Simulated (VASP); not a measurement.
A cell of PbF₂ (fluorite) near equilibrium:

```yaml
crystal:
  lattice:
    - [0.00000, 2.94745, 2.94745]
    - [2.94745, 0.00000, 2.94745]
    - [2.94745, 2.94745, 0.00000]
  atoms:
    - { symbol: Pb, position: [0.00000, 0.00000, 0.00000] }
    - { symbol: F, position: [0.25000, 0.25000, 0.25000] }
    - { symbol: F, position: [0.75000, 0.75000, 0.75000] }
```

These are PBEsol GGA, VASP's PBE PAW potentials (set 64) (plane waves; VASP) values and carry that method's errors.

Unless said otherwise, spin-orbit coupling is left out, though it shifts the bands of the heavy elements here.

```tsv
run	ΔE (meV/atom)	σxx	σyy	σzz	largest shear component, with its sign (GPa)	largest force (eV/Å)	gap (eV)
as it is	0.0	-0.07	-0.07	-0.07	0.00	0.000	4.32
after one change	19.2	5.82	5.82	4.28	0.00	0.000	4.20
```
Stress is in GPa, positive when the cell is compressed; gaps are those on the k-mesh, and 0.00 means metallic.

**Question.** Which change was made?
(A) biaxial strain of -3.0 % in the xy plane
(B) isotropic strain of -1.0 %
(C) uniaxial strain of +0.5 % along y
(D) isotropic strain of +1.5 %

**Answer.** A, biaxial strain of -3.0 % in the xy plane

The compound is PbF2 in the fluorite structure, the β form.
